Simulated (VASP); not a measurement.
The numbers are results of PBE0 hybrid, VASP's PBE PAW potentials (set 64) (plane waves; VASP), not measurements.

Input for VASP

File KPOINTS:
```
Automatic mesh
0
Gamma
2 2 2
0 0 0
```

POSCAR:
```
SiSe2
1
   -3.4153010000     4.8327250000     3.0029730000
    3.4153010000    -4.8327250000     3.0029730000
    3.4153010000     4.8327250000    -3.0029730000
Si Se
2 4
Direct
  0.7500000000   0.7500000000   0.0000000000
  0.2500000000   0.2500000000   0.0000000000
  0.3736400000   0.6892700000   0.0629100000
  0.6263600000   0.3107300000   0.9370900000
  0.1263600000   0.1892700000   0.3156300000
  0.8736400000   0.8107300000   0.6843700000
```

### INCAR
```
AEXX = 0.25
ALGO = Normal
EDIFF = 1E-6
ENCUT = 300
GGA = PE
HFRCUT = -1
ISIF = 2
ISMEAR = -1
ISYM = 3
LASPH = .True.
LCHARG = .False.
LHFCALC = .True.
LMAXMIX = 4
LREAL = .False.
LWAVE = .False.
NELM = 100
PREC = Accurate
PRECFOCK = Fast
SIGMA = 0.05
SYSTEM = SiSe2
```

POTCAR, in this order: Si Se (PBE.64 set). Program: vasp_std.

The resulting files:

### OUTCAR
```
 ion  position               nearest neighbor table
   1  0.750  0.750  0.000-   4 2.33   5 2.33   3 2.33   6 2.33   2 3.00   2 3.00
   2  0.250  0.250  0.000-   3 2.33   6 2.33   5 2.33   4 2.33   1 3.00   1 3.00
   3  0.374  0.689  0.063-   2 2.33   1 2.33
   4  0.626  0.311  0.937-   1 2.33   2 2.33
   5  0.126  0.189  0.316-   1 2.33   2 2.33
   6  0.874  0.811  0.684-   2 2.33   1 2.33
  LATTYP: Found a body centered orthorhombic cell.
 ALAT       =     6.0059460000
 B/A-ratio  =     1.1373065958
 C/A-ratio  =     1.6093135037
 Subroutine PRICEL returns:
 Original cell was already a primitive cell.
 Subroutine GETGRP returns: Found  8 space group operations
The static configuration has the point symmetry C_2h.
 The point group associated with its full space group is D_2h.
The dynamic configuration has the point symmetry C_2h.
 Subroutine INISYM returns: Found  8 space group operations
 Subroutine IBZKPT returns following result:
 Found      5 irreducible k-points:

 Following reciprocal coordinates:
            Coordinates               Weight
  0.000000  0.000000  0.000000      1.000000
  0.500000  0.000000  0.000000      2.000000
...
```

**OSZICAR**
```
       N       E                     dE             d eps       ncg     rms          rms(c)
DAV:   1    -0.242877689013E+04   -0.24288E+04   -0.91756E+03   200   0.833E+02
DAV:   2    -0.258752853741E+04   -0.15875E+03   -0.15526E+03   308   0.178E+02
DAV:   3    -0.259958633379E+04   -0.12058E+02   -0.11996E+02   236   0.577E+01
DAV:   4    -0.259982450840E+04   -0.23817E+00   -0.23768E+00   272   0.891E+00
DAV:   5    -0.370855021309E+02    0.25627E+04   -0.10772E+01   212   0.194E+01    0.121E+01
DAV:   6    -0.365349325969E+02    0.55057E+00   -0.15676E+00   228   0.600E+00    0.816E+00
DAV:   7    -0.364460258082E+02    0.88907E-01   -0.37220E-01   228   0.288E+00    0.491E+00
DAV:   8    -0.364213784469E+02    0.24647E-01   -0.48906E-02   228   0.117E+00    0.281E+00
DAV:   9    -0.364107059126E+02    0.10673E-01   -0.11707E-02   228   0.609E-01    0.157E+00
DAV:  10    -0.364078791880E+02    0.28267E-02   -0.42956E-03   232   0.344E-01    0.872E-01
DAV:  11    -0.364071863671E+02    0.69282E-03   -0.92093E-04   224   0.169E-01    0.485E-01
DAV:  12    -0.364070071449E+02    0.17922E-03   -0.26274E-04   252   0.101E-01    0.266E-01
DAV:  13    -0.364069973475E+02    0.97973E-05   -0.12081E-04   232   0.693E-02    0.143E-01
DAV:  14    -0.364070226048E+02   -0.25257E-04   -0.44891E-05   232   0.422E-02    0.776E-02
DAV:  15    -0.364070441509E+02   -0.21546E-04   -0.16442E-05   236   0.263E-02    0.426E-02
DAV:  16    -0.364070579889E+02   -0.13838E-04   -0.73740E-06   228   0.177E-02    0.239E-02
DAV:  17    -0.364070660070E+02   -0.80180E-05   -0.32613E-06   196   0.118E-02    0.141E-02
DAV:  18    -0.364070703436E+02   -0.43366E-05   -0.14402E-06   140   0.811E-03    0.877E-03
DAV:  19    -0.364070726054E+02   -0.22618E-05   -0.76147E-07   128   0.607E-03    0.571E-03
DAV:  20    -0.364070737569E+02   -0.11515E-05   -0.33287E-07   128   0.396E-03    0.385E-03
DAV:  21    -0.364070743260E+02   -0.56913E-06   -0.15523E-07   128   0.269E-03
   1 F= -.36407074E+02 E0= -.36407074E+02  d E =-.577579E-10
```

**OUTCAR**
```
------------------------ aborting loop because EDIFF is reached ----------------------------------------
  FORCE on cell =-STRESS in cart. coord.  units (eV):
  Direction    XX          YY          ZZ          XY          YZ          ZX
  --------------------------------------------------------------------------------------
  Total       -3.1598974     -2.7272497     -4.9826882      0.0000000      0.0000000      0.0000000
  in kB      -25.5358947    -22.0395643    -40.2663078      0.0000000      0.0000000      0.0000000
  external PRESSURE =     -29.2805889 kB  Pullay stress =       0.0000000 kB
  volume of cell :      198.26
      direct lattice vectors                 reciprocal lattice vectors
    -3.415301000  4.832725000  3.002973000     0.000000000  0.103461298  0.166501664
     3.415301000 -4.832725000  3.002973000     0.146399981  0.000000000  0.166501664
     3.415301000  4.832725000 -3.002973000     0.146399981  0.103461298  0.000000000
  FREE ENERGIE OF THE ION-ELECTRON SYSTEM (eV)
  ---------------------------------------------------
  free  energy   TOTEN  =       -36.4070743260 eV

  energy  without entropy=      -36.4070743260  energy(sigma->0) =      -36.40707433

  exchange ACFDT corr.  =         0.00000000  see jH, gK, PRB 81, 115126
```
(Selected blocks of OUTCAR.)

The structure comes from a computed database's SiSe2 entry; how it stands against other phases isn't given here. The cell was not relaxed at this level. The k-mesh is coarse (spacing up to 0.70 per Å, 2π included), so the numbers may not be converged in it. The run is one of a series of settings (KPOINTS 2×2×2 Γ-centred mesh against the base run), some of them coarse on purpose.
